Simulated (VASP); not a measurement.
# Ba2Na2H6PdAu (a cell with a defect) in VASP: further runs

One crystal, Ba2Na2H6PdAu (a cell with a defect), is run at these levels: PBE; tasks: single point.

Everything below comes from runs of VASP 6.6.1. Logs are shortened: lines on timing, memory, paths and dates and some standing lists are left out, and cuts for length are marked.

## Step 1: Starting point

The cell holds a defect, 12 atoms: a = 6.074 Å, b = 6.023 Å, c = 6.009 Å, α = 89.88°, β = 89.97°, γ = 59.93°.

The cell was built by a generator and needn't be a form met in nature.

## Step 2: Single point, PBE

Contents of INCAR:

```
SYSTEM = Ba2Na2H6PdAu
PREC = Accurate
ENCUT = 520
EDIFF = 1E-6
ISMEAR = -1
SIGMA = 0.05
LREAL = .False.
LASPH = .True.
NELM = 80
ALGO = Normal
ISIF = 2
LWAVE = .False.
LCHARG = .True.
GGA = PE
LELF = .True.
LVHAR = .True.
NBANDS = 42
```

Contents of KPOINTS:

```
regular mesh
0
Gamma
  3 3 3
  0 0 0
```

Contents of POSCAR:

```
Ba2Na2H6PdAu
1.0
    3.0463280000      5.2544440000      0.0017800000
   -2.9961200000      5.2254560000      0.0060970000
   -0.0043260000      0.0045580000      6.0091540000
Ba Pd Au Na H
2 1 1 2 6
Direct
    0.6523847283      0.6427068836      0.2436238398
    0.3046629551      0.3414787245      0.7519775170
    0.3394020812      0.3253994056      0.2374933151
    0.6557115187      0.6863115464      0.7463265864
    0.9986575409      0.9930054694      0.0198525508
    0.0037762805      0.0124346131      0.4914923905
    0.1911802029      0.1348401564      0.2702995428
    0.8381238820      0.3402374580      0.7505771547
    0.6585029290      0.1481419566      0.2634839519
    0.8323283413      0.8027930920      0.7442654700
    0.1488406296      0.6661175044      0.2462783855
    0.3118872373      0.8843173174      0.8134587927
```

Potentials or basis: VASP PAW PBE potentials, release 64 (Ba_sv, Pd, Au, Na_pv, H).

Started as:

```
> cat potpaw_PBE.64/Ba_sv/POTCAR potpaw_PBE.64/Pd/POTCAR potpaw_PBE.64/Au/POTCAR potpaw_PBE.64/Na_pv/POTCAR potpaw_PBE.64/H/POTCAR > POTCAR
> mpirun -np 1 vasp_std > vasp.out
```

OUTCAR:

```text
SYSTEM = Ba2Na2H6PdAu
   PREC = Accurate
   ENCUT = 520
   EDIFF = 1E-6
   ISMEAR = -1
   LREAL = .False.
   LASPH = .True.
   NELM = 80
   ISIF = 2
   GGA = PE

 ion  position               nearest neighbor table
   1  0.652  0.643  0.244-   4 3.00   4 3.03   3 3.30   3 3.56   6 3.61   3 3.62   5 3.65   5 3.69
                             6 3.73   2 4.51   2 4.53   2 4.57   2 4.59   2 4.69
   2  0.305  0.341  0.752-  12 2.76   3 2.92   3 3.10   4 3.41   4 3.42   4 3.65   6 3.66   5 3.76
                             1 4.51   1 4.53   1 4.57   1 4.59   1 4.69
   3  0.339  0.325  0.237-   9 1.69  11 1.78   7 1.79   2 2.92   2 3.10   1 3.30   1 3.56   1 3.62

   4  0.656  0.686  0.746-  10 1.55   8 1.81  12 1.86   1 3.00   1 3.03   2 3.41   2 3.42   2 3.65

   5  0.999  0.993  0.020-   1 3.65   1 3.69   2 3.76
   6  0.004  0.012  0.491-   1 3.61   2 3.66   1 3.73
   7  0.191  0.135  0.270-   3 1.79
   8  0.838  0.340  0.751-   4 1.81
   9  0.659  0.148  0.263-   3 1.69
  10  0.832  0.803  0.744-   4 1.55
  11  0.149  0.666  0.246-   3 1.78
  12  0.312  0.884  0.813-   4 1.86   2 2.76

  LATTYP: Found a triclinic cell.
 ALAT       =     6.0234676587
 B/A-ratio  =     1.0083321615
 C/A-ratio  =     0.9976242301
 COS(alpha) =     0.0005881938
 COS(beta)  =     0.0020283105
 COS(gamma) =     0.5010243907

  Lattice vectors:

 A1 = (   2.9961200000,  -5.2254560000,  -0.0060970000)
 A2 = (  -3.0463280000,  -5.2544440000,  -0.0017800000)
 A3 = (   0.0043260000,  -0.0045580000,  -6.0091540000)

Analysis of symmetry for initial positions (statically):
=====================================================================
 Subroutine PRICEL returns:
 Original cell was already a primitive cell.

 Routine SETGRP: Setting up the symmetry group for a
 triclinic supercell.

 Subroutine GETGRP returns: Found  1 space group operations
 (whereof  1 operations were pure point group operations)
 out of a pool of  2 trial point group operations.

The static configuration has the point symmetry C_1 .

Analysis of symmetry for dynamics (positions and initial velocities):
=====================================================================
 Subroutine PRICEL returns:
 Original cell was already a primitive cell.

 Routine SETGRP: Setting up the symmetry group for a
 triclinic supercell.

 Subroutine GETGRP returns: Found  1 space group operations
 (whereof  1 operations were pure point group operations)
 out of a pool of  2 trial point group operations.

The dynamic configuration has the point symmetry C_1 .

 Subroutine INISYM returns: Found  1 space group operations
 (whereof  1 operations are pure point group operations),
 and found     1 'primitive' translations

----------------------------------------------------------------------------------------

                                     Primitive cell

  volume of cell :     190.2580

  direct lattice vectors                    reciprocal lattice vectors
     3.046328000  5.254444000  0.001780000     0.165041895  0.094630026  0.000047036
    -2.996120000  5.225456000  0.006097000    -0.165957562  0.096215986 -0.000192454
    -0.004326000  0.004558000  6.009154000     0.000119496 -0.000125653  0.166412958

  length of vectors
     6.073656164  6.023467659  6.009157286     0.190246343  0.191831868  0.166413048

  position of ions in fractional coordinates (direct lattice)
     0.652384728  0.642706884  0.243623840
     0.304662955  0.341478724  0.751977517
     0.339402081  0.325399406  0.237493315
     0.655711519  0.686311546  0.746326586
     0.998657541  0.993005469  0.019852551
     0.003776280  0.012434613  0.491492390
     0.191180203  0.134840156  0.270299543
     0.838123882  0.340237458  0.750577155
     0.658502929  0.148141957  0.263483952
     0.832328341  0.802793092  0.744265470
     0.148840630  0.666117504  0.246278385
     0.311887237  0.884317317  0.813458793

  ion indices of the primitive-cell ions
   primitive index   ion index
                 1           1
                 2           2
                 3           3
                 4           4
                 5           5
                 6           6
                 7           7
                 8           8
                 9           9
                10          10
                11          11
                12          12

----------------------------------------------------------------------------------------

 KPOINTS: regular mesh

Automatic generation of k-mesh.
 Grid dimensions read from file:
 generate k-points for:    3    3    3

 Generating k-lattice:

  Cartesian coordinates                     Fractional coordinates (reciprocal lattice)
     0.055013965  0.031543342  0.000015679     0.333333333  0.000000000  0.000000000
    -0.055319187  0.032071995 -0.000064151    -0.000000000  0.333333333  0.000000000
     0.000039832 -0.000041884  0.055470986     0.000000000  0.000000000  0.333333333

  Length of vectors
     0.063415448  0.063943956  0.055471016

  Shift w.r.t. Gamma in fractional coordinates (k-lattice)
     0.000000000  0.000000000  0.000000000

 Subroutine IBZKPT returns following result:
 ===========================================

 Found     14 irreducible k-points:

 Following reciprocal coordinates:
            Coordinates               Weight
  0.000000  0.000000  0.000000      1.000000
  0.333333  0.000000 -0.000000      2.000000
 -0.000000  0.333333  0.000000      2.000000
  0.333333  0.333333 -0.000000      2.000000
 -0.333333  0.333333  0.000000      2.000000
  0.000000 -0.000000  0.333333      2.000000
  0.333333 -0.000000  0.333333      2.000000
 -0.333333 -0.000000  0.333333      2.000000
 -0.000000  0.333333  0.333333      2.000000
  0.333333  0.333333  0.333333      2.000000
 -0.333333  0.333333  0.333333      2.000000
  0.000000 -0.333333  0.333333      2.000000
  0.333333 -0.333333  0.333333      2.000000
 -0.333333 -0.333333  0.333333      2.000000
   k-points           NKPTS =     14   k-points in BZ     NKDIM =     14   number of bands    NBANDS=     42
   number of dos      NEDOS =    301   number of ions     NIONS =     12
   total plane-waves  NPLWV = 110592
   dimension x,y,z NGX =    48 NGY =   48 NGZ =   48
   dimension x,y,z NGXF=    96 NGYF=   96 NGZF=   96
   ions per type =               2   1   1   2   6
   NGX,Y,Z   is equivalent  to a cutoff of  13.14, 13.25, 13.28 a.u.
   NGXF,Y,Z  is equivalent  to a cutoff of  26.28, 26.50, 26.56 a.u.
 SYSTEM =  Ba2Na2H6PdAu
   PREC   = accura    normal or accurate (medium, high low for compatibility)
   ISTART =      0    job   : 0-new  1-cont  2-samecut
   ICHARG =      2    charge: 1-file 2-atom 10-const
   ISPIN  =      1    spin polarized calculation?
   LNONCOLLINEAR =      F non collinear calculations
   LSORBIT =      F    spin-orbit coupling
   LASPH  =      T    aspherical Exc in radial PAW
   ENCUT  =  520.0 eV  38.22 Ry    6.18 a.u.  11.29 11.20 11.17*2*pi/ulx,y,z
   NELM   =     80;   NELMIN=  2; NELMDL= -5     # of ELM steps
   EDIFF  = 0.1E-05   stopping-criterion for ELM
   LREAL  =      F    real-space projection
   EDIFFG = 0.1E-04   stopping-criterion for IOM
   NSW    =      0    number of steps for IOM
   IBRION =     -1    ionic relax: 0-MD 1-quasi-New 2-CG
   NFREE  =      0    steps in history (QN), initial steepest desc. (CG)
   ISIF   =      2    stress and relaxation
   ISYM   =      2    0-nonsym 1-usesym 2-fastsym
   POTIM  = 0.5000    time-step for ionic-motion
   TEBEG  =    0.0;   TEEND  =   0.0 temperature during run
   PSTRESS=    0.0 pullay stress
   NELECT =      61.0000    total number of electrons
   NUPDOWN=      -1.0000    fix difference up-down
   EMIN   =  10.00;   EMAX   =-10.00  energy-range for DOS
   EFERMI =   0.00;   METHOD = LEGACY
   ISMEAR =    -1;   SIGMA  =   0.05  broadening in eV -4-tet -1-fermi 0-gaus
   EFERMI_NEDOS =   21; number of points for ismear=-14 and -15
   IALGO  =     38    algorithm
   IMIX   =      4    mixing-type and parameters
     AMIX     =   0.40;   BMIX     =  1.00
     AMIX_MAG =   1.60;   BMIX_MAG =  1.00
  volume/ion in A,a.u.               =      15.85       106.99
  Fermi-wavevector in a.u.,A,eV,Ry     =   1.120479  2.117399 17.081756  1.255474
  Thomas-Fermi vector in A             =   2.257126
   LORBIT       =      0    0 simple, 1 ext, 2 COOP (PROOUT), +10 PAW based schemes
   GGA     = PE    functional components
   LHFCALC =     F    Hartree Fock is set to
   AEXX    =    0.0000 exact exchange contribution
   IVDW    =     0    specifies the selected vdW correction
   LEPSILON=     F    determine dielectric tensor
   LRPA    =     F    only Hartree local field effects (RPA)
 non-spin polarized calculation
  energy-cutoff  :      520.00
  volume of cell :      190.26
 maximum number of plane-waves:      5154
 NGX is ok and might be reduce to    48
   NGX = 23   NGY = 23   NGZ = 23

 number of electron      60.9999995 magnetization

 Free energy of the ion-electron system (eV)
  ---------------------------------------------------
  ext. energy  EPLUGINS =         0.00000000
  ---------------------------------------------------
  free energy    TOTEN  =       -38.15840143 eV

  energy without entropy =      -38.13670744  energy(sigma->0) =      -38.14755444

 E-fermi :   4.1942     XC(G=0):  -9.1481

 val. band max:        4.1431960993   @ k =  -0.0000   0.3333   0.3333
 cond. band min:       4.2086783846   @ k =   0.0000  -0.3333   0.3333
 fundamental gap:      0.0654822852
 Fermi energy:         4.1941906948

 k-point     1 :       0.0000    0.0000    0.0000
  band No.  band energies     occupation
      1     -24.6978      2.00000
      2     -24.4818      2.00000
      3     -21.3003      2.00000
      4     -21.2468      2.00000
      5     -21.2225      2.00000
      6     -21.0875      2.00000
[... 619 lines left out ...]
     41       7.6690      0.00000
     42       8.3618      0.00000

------------------------ aborting loop because EDIFF is reached ----------------------------------------

  FORCE on cell =-STRESS in cart. coord.  units (eV):
  Direction    XX          YY          ZZ          XY          YZ          ZX
  --------------------------------------------------------------------------------------
  -------------------------------------------------------------------------------------
  Total        1.8226669      5.4804452      9.6399745      0.0727514     -0.6344221     -0.1521469
  in kB       15.3488182     46.1512512     81.1789680      0.6126452     -5.3425172     -1.2812410
  external PRESSURE =      47.5596791 kB  Pullay stress =       0.0000000 kB

 VOLUME and BASIS-vectors are now :
 -----------------------------------------------------------------------------
  energy-cutoff  :      520.00
  volume of cell :      190.26
      direct lattice vectors                 reciprocal lattice vectors
     3.046328000  5.254444000  0.001780000     0.165041895  0.094630026  0.000047036
    -2.996120000  5.225456000  0.006097000    -0.165957562  0.096215986 -0.000192454
    -0.004326000  0.004558000  6.009154000     0.000119496 -0.000125653  0.166412958

 POSITION                                       TOTAL-FORCE (eV/Angst)
 -----------------------------------------------------------------------------------
      0.06070      6.78747      1.46905        -0.125950      0.476657      0.073373
     -0.09826      3.38864      4.52137         0.241817      0.317191     -0.251372
      0.05797      3.48481      1.42972        -0.522388     -0.393819      0.411808
     -0.06199      7.03509      4.49014        -0.661735     -2.412757      0.002335
      0.06699     10.43639      0.12713        -0.307947     -0.251587     -0.086596
     -0.02788      0.08706      2.95354         0.078020     -0.353713      0.385836
      0.17723      1.71038      1.62543        -0.098197      0.285980     -0.149105
      1.53056      6.18519      4.51390        -0.149125     -0.116943      0.037253
      1.56103      4.23538      1.58539         0.238805      0.137905     -0.074830
      0.12706      8.57178      4.47878         0.172815      2.380370     -0.040666
     -1.54342      4.26397      1.48425         0.372154     -0.211643      0.047819
     -1.70293      6.26346      4.89415         0.761733      0.142359     -0.355855
 -----------------------------------------------------------------------------------
    total drift:                               -0.000002      0.000259      0.000384

  FREE ENERGIE OF THE ION-ELECTRON SYSTEM (eV)
  ---------------------------------------------------
  free  energy   TOTEN  =       -38.1584014320 eV

  energy  without entropy=      -38.1367074400  energy(sigma->0) =      -38.14755444
```

Run time: 2.7 min. Hardware: 1 thread of Intel Xeon Platinum 8488C (Sapphire Rapids), shared host; peak memory 0.39 GiB.

Results:

* Free energy: -38.1584 eV
* Pressure: 4.8 GPa
* Largest force: 2.502 eV/Å
* Band gap on the k mesh: none (metal or under the smearing width)

Forces in eV/Å, atoms in the order of the input:
```
Ba  -0.126  0.477  0.073
Ba   0.242  0.317 -0.251
Pd  -0.522 -0.394  0.412
Au  -0.662 -2.413  0.002
Na  -0.308 -0.252 -0.087
Na   0.078 -0.354  0.386
H   -0.098  0.286 -0.149
H   -0.149 -0.117  0.037
H    0.239  0.138 -0.075
H    0.173  2.380 -0.041
H    0.372 -0.212  0.048
H    0.762  0.142 -0.356
```

Caveat: the k mesh is coarse (spacing up to 0.40 Å⁻¹), so the values aren't converged.

(Part 1 of 2 ends here.)
